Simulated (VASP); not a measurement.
# GaS monolayer and its bilayer, part 8 of 9

Aim: relax GaS monolayer, place its levels against the vacuum, then find how two sheets stack and bind.

VASP 6.6.1, plane waves and PAW; the level of theory is named at each step.

So far. Step 12 (A rigid stacking): Energy at zero smearing: -83.00354 eV.

## (13) Relaxing the bilayer

Level of this step: r2SCAN with rVV10; plane waves and PAW (Ga, S) (VASP).

The lowest stacking relaxes at the monolayer's lattice.

INCAR

```
SYSTEM = GaS
PREC = Normal
ENCUT = 350
EDIFF = 1E-07
NELM = 120
ISMEAR = 0
SIGMA = 0.03
LREAL = .FALSE.
ALGO = Normal
METAGGA = R2SCAN
LUSE_VDW = .TRUE.
IVDW_NL = 2
BPARAM = 11.95
CPARAM = 0.0093
LASPH = .TRUE.
NBANDS = 26
LORBIT = 11
LWAVE = .FALSE.
LCHARG = .FALSE.
KPAR = 4
IBRION = 2
NSW = 70
ISIF = 2
EDIFFG = -0.004
POTIM = 0.8
MAXMIX = 40
IDIPOL = 3
LDIPOL = .TRUE.
DIPOL = 0.5 0.5 0.5
```

POSCAR

```
GaS
1.0
    3.5826026901      0.0000000000      0.0000000000
   -1.7913013451      3.1026249413      0.0000000000
    0.0000000000      0.0000000000     29.3060749880
Ga S
4 4
Direct
    0.3333333300      0.6666666700      0.3270138000
    0.3333333300      0.6666666700      0.4101384000
    0.6666666700      0.3333333300      0.5898616000
    0.6666666700      0.3333333300      0.6729862000
    0.6666666700      0.3333333300      0.2900422500
    0.6666666700      0.3333333300      0.4471099400
    0.3333333300      0.6666666700      0.5528900600
    0.3333333300      0.6666666700      0.7099577500
```

KPOINTS

```
Automatic mesh
0
Gamma
12 12 1
0 0 0
```

Potentials, in the order of the species: Ga and S (PBE family, release 64).

Started as:

```console
mpirun -np 4 vasp_std
```

What it wrote:

```text
[... set-up lines as in an earlier step ...]
 entering main loop
       N       E                     dE             d eps       ncg     rms          rms(c)
Total rVV10 correction in eV:      0.9099226    47.1555779
Total rVV10 correction in eV:      0.9099226    47.1555779
Total rVV10 correction in eV:      0.9099226    47.1555779
Total rVV10 correction in eV:      0.9099226    47.1555779
[... 5 cycles as in an earlier step ...]
Total rVV10 correction in eV:      0.9378829    47.1559821
Total rVV10 correction in eV:      0.9378829    47.1559821
Total rVV10 correction in eV:      0.9378829    47.1559821
Total rVV10 correction in eV:      0.9378829    47.1559821
[... 1 cycle as in an earlier step ...]
Total rVV10 correction in eV:      0.9907333    47.1564942
Total rVV10 correction in eV:      0.9907333    47.1564942
Total rVV10 correction in eV:      0.9907333    47.1564942
Total rVV10 correction in eV:      0.9907333    47.1564942
[... 1 cycle as in an earlier step ...]
Total rVV10 correction in eV:      0.9771684    47.1561992
Total rVV10 correction in eV:      0.9771684    47.1561992
Total rVV10 correction in eV:      0.9771684    47.1561992
Total rVV10 correction in eV:      0.9771684    47.1561992
[... 1 cycle as in an earlier step ...]
Total rVV10 correction in eV:      0.9810869    47.1561367
Total rVV10 correction in eV:      0.9810869    47.1561367
Total rVV10 correction in eV:      0.9810869    47.1561367
Total rVV10 correction in eV:      0.9810869    47.1561367
[... 1 cycle as in an earlier step ...]
Total rVV10 correction in eV:      0.9842978    47.1560419
Total rVV10 correction in eV:      0.9842978    47.1560419
Total rVV10 correction in eV:      0.9842978    47.1560419
Total rVV10 correction in eV:      0.9842978    47.1560419
[... 1 cycle as in an earlier step ...]
Total rVV10 correction in eV:      0.9853649    47.1559353
Total rVV10 correction in eV:      0.9853649    47.1559353
Total rVV10 correction in eV:      0.9853649    47.1559353
Total rVV10 correction in eV:      0.9853649    47.1559353
[... 1 cycle as in an earlier step ...]
Total rVV10 correction in eV:      0.9861885    47.1558738
Total rVV10 correction in eV:      0.9861885    47.1558738
Total rVV10 correction in eV:      0.9861885    47.1558738
Total rVV10 correction in eV:      0.9861885    47.1558738
DAV:  12    -0.830052749666E+02   -0.21973E-03   -0.71579E-05  1286   0.495E-02    0.285E-02
Total rVV10 correction in eV:      0.9866607    47.1557640
Total rVV10 correction in eV:      0.9866607    47.1557640
Total rVV10 correction in eV:      0.9866607    47.1557640
Total rVV10 correction in eV:      0.9866607    47.1557640
DAV:  13    -0.830055373532E+02   -0.26239E-03   -0.67188E-05  1254   0.370E-02    0.193E-02
Total rVV10 correction in eV:      0.9869543    47.1557003
Total rVV10 correction in eV:      0.9869543    47.1557003
Total rVV10 correction in eV:      0.9869543    47.1557003
Total rVV10 correction in eV:      0.9869543    47.1557003
DAV:  14    -0.830056806287E+02   -0.14328E-03   -0.17503E-05  1282   0.213E-02    0.144E-02
Total rVV10 correction in eV:      0.9870748    47.1556412
Total rVV10 correction in eV:      0.9870748    47.1556412
Total rVV10 correction in eV:      0.9870748    47.1556412
Total rVV10 correction in eV:      0.9870748    47.1556412
DAV:  15    -0.830058206569E+02   -0.14003E-03   -0.82118E-06  1232   0.131E-02    0.111E-02
Total rVV10 correction in eV:      0.9872243    47.1555757
Total rVV10 correction in eV:      0.9872243    47.1555757
Total rVV10 correction in eV:      0.9872243    47.1555757
Total rVV10 correction in eV:      0.9872243    47.1555757
DAV:  16    -0.830059967323E+02   -0.17608E-03   -0.22633E-05  1234   0.186E-02    0.729E-03
Total rVV10 correction in eV:      0.9872422    47.1555698
Total rVV10 correction in eV:      0.9872422    47.1555698
Total rVV10 correction in eV:      0.9872422    47.1555698
Total rVV10 correction in eV:      0.9872422    47.1555698
DAV:  17    -0.830060331106E+02   -0.36378E-04   -0.22666E-06  1246   0.714E-03    0.814E-03
Total rVV10 correction in eV:      0.9872547    47.1555680
Total rVV10 correction in eV:      0.9872547    47.1555680
Total rVV10 correction in eV:      0.9872547    47.1555680
Total rVV10 correction in eV:      0.9872547    47.1555680
DAV:  18    -0.830060891566E+02   -0.56046E-04   -0.74105E-06  1190   0.103E-02    0.410E-03
Total rVV10 correction in eV:      0.9872597    47.1555721
Total rVV10 correction in eV:      0.9872597    47.1555721
Total rVV10 correction in eV:      0.9872597    47.1555721
Total rVV10 correction in eV:      0.9872597    47.1555721
DAV:  19    -0.830060995679E+02   -0.10411E-04   -0.42508E-06  1118   0.849E-03    0.232E-03
Total rVV10 correction in eV:      0.9872485    47.1555822
Total rVV10 correction in eV:      0.9872485    47.1555822
Total rVV10 correction in eV:      0.9872485    47.1555822
Total rVV10 correction in eV:      0.9872485    47.1555822
DAV:  20    -0.830061074806E+02   -0.79127E-05   -0.90178E-07   970   0.599E-03    0.185E-03
Total rVV10 correction in eV:      0.9872411    47.1555895
Total rVV10 correction in eV:      0.9872411    47.1555895
Total rVV10 correction in eV:      0.9872411    47.1555895
Total rVV10 correction in eV:      0.9872411    47.1555895
DAV:  21    -0.830061143102E+02   -0.68296E-05   -0.83000E-07  1004   0.568E-03    0.129E-03
Total rVV10 correction in eV:      0.9872373    47.1555912
Total rVV10 correction in eV:      0.9872373    47.1555912
Total rVV10 correction in eV:      0.9872373    47.1555912
Total rVV10 correction in eV:      0.9872373    47.1555912
DAV:  22    -0.830061162252E+02   -0.19150E-05   -0.39199E-07  1056   0.432E-03    0.145E-03
Total rVV10 correction in eV:      0.9872330    47.1555958
Total rVV10 correction in eV:      0.9872330    47.1555958
Total rVV10 correction in eV:      0.9872330    47.1555958
Total rVV10 correction in eV:      0.9872330    47.1555958
DAV:  23    -0.830061178684E+02   -0.16432E-05   -0.23597E-07   904   0.373E-03    0.553E-04
Total rVV10 correction in eV:      0.9872328    47.1555959
Total rVV10 correction in eV:      0.9872328    47.1555959
Total rVV10 correction in eV:      0.9872328    47.1555959
Total rVV10 correction in eV:      0.9872328    47.1555959
DAV:  24    -0.830061186396E+02   -0.77114E-06   -0.72785E-08   862   0.208E-03    0.252E-04
Total rVV10 correction in eV:      0.9872332    47.1555949
Total rVV10 correction in eV:      0.9872332    47.1555949
Total rVV10 correction in eV:      0.9872332    47.1555949
Total rVV10 correction in eV:      0.9872332    47.1555949
DAV:  25    -0.830061189096E+02   -0.27003E-06   -0.46491E-08   740   0.170E-03    0.285E-04
[...]
Total rVV10 correction in eV:      0.9876613    47.1556390
Total rVV10 correction in eV:      0.9876613    47.1556390
Total rVV10 correction in eV:      0.9876613    47.1556390
Total rVV10 correction in eV:      0.9876613    47.1556390
DAV:   4    -0.830063407168E+02   -0.32661E-05   -0.49140E-05  1224   0.363E-02    0.166E-02
Total rVV10 correction in eV:      0.9876838    47.1557069
Total rVV10 correction in eV:      0.9876838    47.1557069
Total rVV10 correction in eV:      0.9876838    47.1557069
Total rVV10 correction in eV:      0.9876838    47.1557069
DAV:   5    -0.830063407388E+02   -0.21976E-07   -0.78671E-06  1178   0.161E-02    0.122E-02
Total rVV10 correction in eV:      0.9876943    47.1556274
Total rVV10 correction in eV:      0.9876943    47.1556274
Total rVV10 correction in eV:      0.9876943    47.1556274
Total rVV10 correction in eV:      0.9876943    47.1556274
DAV:   6    -0.830063519617E+02   -0.11223E-04   -0.29683E-06  1174   0.115E-02    0.136E-02
Total rVV10 correction in eV:      0.9877227    47.1555969
Total rVV10 correction in eV:      0.9877227    47.1555969
Total rVV10 correction in eV:      0.9877227    47.1555969
Total rVV10 correction in eV:      0.9877227    47.1555969
DAV:   7    -0.830063554423E+02   -0.34806E-05   -0.25942E-06  1200   0.921E-03    0.128E-03
Total rVV10 correction in eV:      0.9877226    47.1555946
Total rVV10 correction in eV:      0.9877226    47.1555946
Total rVV10 correction in eV:      0.9877226    47.1555946
Total rVV10 correction in eV:      0.9877226    47.1555946
DAV:   8    -0.830063551393E+02    0.30299E-06   -0.28447E-07   986   0.414E-03    0.124E-03
Total rVV10 correction in eV:      0.9877241    47.1555949
Total rVV10 correction in eV:      0.9877241    47.1555949
Total rVV10 correction in eV:      0.9877241    47.1555949
Total rVV10 correction in eV:      0.9877241    47.1555949
DAV:   9    -0.830063563781E+02   -0.12388E-05   -0.10302E-07   840   0.266E-03    0.942E-04
Total rVV10 correction in eV:      0.9877238    47.1555934
Total rVV10 correction in eV:      0.9877238    47.1555934
Total rVV10 correction in eV:      0.9877238    47.1555934
Total rVV10 correction in eV:      0.9877238    47.1555934
DAV:  10    -0.830063550182E+02    0.13599E-05   -0.12804E-07   868   0.293E-03    0.519E-04
Total rVV10 correction in eV:      0.9877243    47.1555932
Total rVV10 correction in eV:      0.9877243    47.1555932
Total rVV10 correction in eV:      0.9877243    47.1555932
Total rVV10 correction in eV:      0.9877243    47.1555932
DAV:  11    -0.830063552099E+02   -0.19165E-06   -0.21605E-08   756   0.121E-03    0.422E-04
Total rVV10 correction in eV:      0.9877245    47.1555931
Total rVV10 correction in eV:      0.9877245    47.1555931
Total rVV10 correction in eV:      0.9877245    47.1555931
Total rVV10 correction in eV:      0.9877245    47.1555931
DAV:  12    -0.830063550853E+02    0.12452E-06   -0.36227E-09   684   0.521E-04    0.290E-04
Total rVV10 correction in eV:      0.9877247    47.1555931
Total rVV10 correction in eV:      0.9877247    47.1555931
Total rVV10 correction in eV:      0.9877247    47.1555931
Total rVV10 correction in eV:      0.9877247    47.1555931
DAV:  13    -0.830063551216E+02   -0.36271E-07   -0.17850E-09   624   0.365E-04
Total rVV10 correction in eV:      0.9877248    47.1555931
Total rVV10 correction in eV:      0.9877248    47.1555931
Total rVV10 correction in eV:      0.9877248    47.1555931
Total rVV10 correction in eV:      0.9877248    47.1555931
Total rVV10 correction in eV:      0.9877248    47.1555931
Total rVV10 correction in eV:      0.9877248    47.1555931
Total rVV10 correction in eV:      0.9877248    47.1555931
Total rVV10 correction in eV:      0.9877248    47.1555931
   2 F= -.83006355E+02 E0= -.83006355E+02  d E =-.235779E-03
[... from here on, the cycles between the ionic steps are left out ...]
   3 F= -.83006356E+02 E0= -.83006356E+02  d E =-.236445E-03
   4 F= -.83006573E+02 E0= -.83006573E+02  d E =-.217389E-03
   5 F= -.83006623E+02 E0= -.83006623E+02  d E =-.266883E-03
   6 F= -.83006628E+02 E0= -.83006628E+02  d E =-.271879E-03
   7 F= -.83006766E+02 E0= -.83006766E+02  d E =-.137954E-03
   8 F= -.83006771E+02 E0= -.83006771E+02  d E =-.143629E-03
   9 F= -.83006938E+02 E0= -.83006938E+02  d E =-.166379E-03
  10 F= -.83007393E+02 E0= -.83007393E+02  d E =-.621284E-03
  11 F= -.83008076E+02 E0= -.83008076E+02  d E =-.130488E-02
  12 F= -.83008576E+02 E0= -.83008576E+02  d E =-.180501E-02
 curvature: -31.56 expect dE=-0.146E-03 dE for cont linesearch -0.356E-06
 ZBRENT: bracketing found
 ZBRENT: interpolating
 opt :  19.9192  next Energy=   -83.008577 (dE=-0.181E-02)
 bond charge predicted
       N       E                     dE             d eps       ncg     rms          rms(c)
Total rVV10 correction in eV:      0.9942529    47.1556101
Total rVV10 correction in eV:      0.9942529    47.1556101
Total rVV10 correction in eV:      0.9942529    47.1556101
Total rVV10 correction in eV:      0.9942529    47.1556101
DAV:   1    -0.830085464114E+02    0.29966E-04   -0.41550E-03   994   0.282E-01    0.317E-02
Total rVV10 correction in eV:      0.9942571    47.1556114
Total rVV10 correction in eV:      0.9942571    47.1556114
Total rVV10 correction in eV:      0.9942571    47.1556114
Total rVV10 correction in eV:      0.9942571    47.1556114
DAV:   2    -0.830085666787E+02   -0.20267E-04   -0.22412E-04  1170   0.794E-02    0.213E-02
Total rVV10 correction in eV:      0.9942613    47.1556094
Total rVV10 correction in eV:      0.9942613    47.1556094
Total rVV10 correction in eV:      0.9942613    47.1556094
Total rVV10 correction in eV:      0.9942613    47.1556094
DAV:   3    -0.830085740447E+02   -0.73660E-05   -0.12100E-05  1124   0.184E-02    0.603E-03
Total rVV10 correction in eV:      0.9942639    47.1556065
Total rVV10 correction in eV:      0.9942639    47.1556065
Total rVV10 correction in eV:      0.9942639    47.1556065
Total rVV10 correction in eV:      0.9942639    47.1556065
DAV:   4    -0.830085731705E+02    0.87419E-06   -0.13499E-06  1022   0.708E-03    0.308E-03
Total rVV10 correction in eV:      0.9942648    47.1556086
Total rVV10 correction in eV:      0.9942648    47.1556086
Total rVV10 correction in eV:      0.9942648    47.1556086
Total rVV10 correction in eV:      0.9942648    47.1556086
DAV:   5    -0.830085757041E+02   -0.25336E-05   -0.14425E-07   890   0.306E-03    0.225E-03
Total rVV10 correction in eV:      0.9942645    47.1556102
Total rVV10 correction in eV:      0.9942645    47.1556102
Total rVV10 correction in eV:      0.9942645    47.1556102
Total rVV10 correction in eV:      0.9942645    47.1556102
DAV:   6    -0.830085761027E+02   -0.39860E-06   -0.80687E-08   702   0.242E-03    0.150E-03
Total rVV10 correction in eV:      0.9942652    47.1556096
Total rVV10 correction in eV:      0.9942652    47.1556096
Total rVV10 correction in eV:      0.9942652    47.1556096
Total rVV10 correction in eV:      0.9942652    47.1556096
DAV:   7    -0.830085762246E+02   -0.12191E-06   -0.46125E-08   712   0.175E-03    0.657E-04
Total rVV10 correction in eV:      0.9942653    47.1556098
Total rVV10 correction in eV:      0.9942653    47.1556098
Total rVV10 correction in eV:      0.9942653    47.1556098
Total rVV10 correction in eV:      0.9942653    47.1556098
DAV:   8    -0.830085762939E+02   -0.69303E-07   -0.10442E-08   748   0.849E-04
Total rVV10 correction in eV:      0.9942655    47.1556091
Total rVV10 correction in eV:      0.9942655    47.1556091
Total rVV10 correction in eV:      0.9942655    47.1556091
Total rVV10 correction in eV:      0.9942655    47.1556091
Total rVV10 correction in eV:      0.9942655    47.1556095
Total rVV10 correction in eV:      0.9942655    47.1556095
Total rVV10 correction in eV:      0.9942655    47.1556095
Total rVV10 correction in eV:      0.9942655    47.1556095
  13 F= -.83008576E+02 E0= -.83008576E+02  d E =-.180500E-02
 curvature: -28.57 expect dE=-0.122E-03 dE for cont linesearch -0.116E-07
 trial: gam= 0.03689 g(F)=  0.429E-05 g(S)=  0.000E+00 ort = 0.472E-06 (trialstep = 0.472E+01)
 search vector abs. value=  0.507E-05
 reached required accuracy - stopping structural energy minimisation
```

Run time: 10 min. Hardware: 4 MPI ranks of Intel Xeon 6975P-C (Granite Rapids), shared host; peak memory 1.5 GiB.

Parts of OUTCAR (step 13):

```text
   NELECT =      36.0000    total number of electrons

 E-fermi :  -1.6494

 k-point     1 :       0.0000    0.0000    0.0000
  band No.  band energies     occupation
    ...
     14      -2.9859      2.00000
     15      -2.9476      2.00000
     16      -2.9476      2.00000
     17      -2.5346      2.00000
     18      -1.8523      2.00000
     19       0.9477      0.00000
     20       1.2695      0.00000
     21       2.0250      0.00000
     22       2.1258      0.00000
     23       3.5973      0.00000
    ...

  Total        0.1181246      0.1181246     -0.0297911     -0.0000000      0.0000000     -0.0000000
  in kB        0.5809855      0.5809855     -0.1465251     -0.0000000      0.0000000     -0.0000000
  external PRESSURE =       0.3384820 kB  Pullay stress =       0.0000000 kB

 POSITION                                       TOTAL-FORCE (eV/Angst)
 -----------------------------------------------------------------------------------
     -0.00000      2.06842      9.53227        -0.000000      0.000000      0.003488
     -0.00000      2.06842     11.96866        -0.000000      0.000000     -0.003948
      1.79130      1.03421     17.33742         0.000000     -0.000000      0.003948
      1.79130      1.03421     19.77380         0.000000     -0.000000     -0.003488
      1.79130      1.03421      8.44956        -0.000000     -0.000000      0.000021
      1.79130      1.03421     13.05025        -0.000000      0.000000     -0.000085
     -0.00000      2.06842     16.25582        -0.000000      0.000000      0.000085
     -0.00000      2.06842     20.85651         0.000000      0.000000     -0.000021
 -----------------------------------------------------------------------------------
    total drift:                               -0.000000     -0.000000      0.000000

  FREE ENERGIE OF THE ION-ELECTRON SYSTEM (eV)
  ---------------------------------------------------
  free  energy   TOTEN  =       -83.0085762939 eV

  energy  without entropy=      -83.0085762939  energy(sigma->0) =      -83.00857629

 vacuum level on the upper side and lower side of the slab         4.419         4.419

[... 9 parts as in an earlier step ...]

[... 10 further parts left out ...]
```

CONTCAR:

```
GaS
   1.00000000000000
     3.5826026900999999    0.0000000000000000    0.0000000000000000
    -1.7913013450999999    3.1026249413000002    0.0000000000000000
     0.0000000000000000    0.0000000000000000   29.3060749879999989
  Ga              S
     4     4
Direct
     0.3333333300000021    0.6666666699999979    0.3252661112150679
     0.3333333300000021    0.6666666699999979    0.4084018514507957
     0.6666666699999979    0.3333333300000021    0.5915981485492042
     0.6666666699999979    0.3333333300000021    0.6747338887849322
     0.6666666699999979    0.3333333300000021    0.2883212375579555
     0.6666666699999979    0.3333333300000021    0.4453087247929201
     0.3333333300000021    0.6666666699999979    0.5546912752070802
     0.3333333300000021    0.6666666699999979    0.7116787624420444
```

Relaxation path:

```tsv
step	energy less that of the first step (eV)	largest force (eV/Å)
1	0.0000	0.0550
2	-0.0002	0.0449
3	-0.0002	0.0423
4	-0.0005	0.0230
5	-0.0005	0.0303
6	-0.0005	0.0353
7	-0.0006	0.0282
8	-0.0007	0.0345
9	-0.0008	0.0328
10	-0.0013	0.0281
11	-0.0020	0.0189
12	-0.0025	0.0041
13	-0.0025	0.0039
```

The atoms that moved most (Å):

```tsv
atom	dx	dy	dz	length
S7	0.000	0.000	0.053	0.053
S6	0.000	0.000	-0.053	0.053
Ga1	0.000	0.000	-0.051	0.051
Ga4	0.000	0.000	0.051	0.051
Ga3	0.000	0.000	0.051	0.051
Ga2	0.000	0.000	-0.051	0.051
S5	0.000	0.000	-0.050	0.050
S8	0.000	0.000	0.050	0.050
```

Final coordinates:

```xyz
8
Lattice="3.5826 0.0000 0.0000 -1.7913 3.1026 0.0000 0.0000 0.0000 29.3061" Properties=species:S:1:pos:R:3
Ga    0.0000    2.0684    9.5323
Ga    0.0000    2.0684   11.9687
Ga    1.7913    1.0342   17.3374
Ga    1.7913    1.0342   19.7738
S     1.7913    1.0342    8.4496
S     1.7913    1.0342   13.0503
S     0.0000    2.0684   16.2558
S     0.0000    2.0684   20.8565
```

Numbers from this step:

```
electronic cycles              : 148
free energy (TOTEN)            : -83.0086 eV
Fermi energy                   : -1.649 eV
dipole moment                  : 0, 0, 0 e·Å
gap on the k-mesh              : 2.388 eV
least direct gap on the k-mesh : 2.8 eV
```

The run ended after 13 ionic steps, 0.002 eV below its first step, once the forces on the free atoms met EDIFFG = -0.004.

(Part 8 of 9 ends here.)

[Lines on the potential files, build, host, timing and source positions are cut from VASP's logs without a mark.]

[Logs are printed without paths, hosts, clocks, repeated set-up lines and the standing remarks that a program may print on its own settings, such as how far it seeks lower states.]

[Hosts, paths, dates, database ids (printed as entryN), source tags and the programs' standing remarks are cut or masked in the printed files.]

[Runs that stopped without an error message from VASP are left out.]

[In band tables of VASP the shares of atoms and orbitals are scaled to a sum of 1 inside the atoms' spheres.]
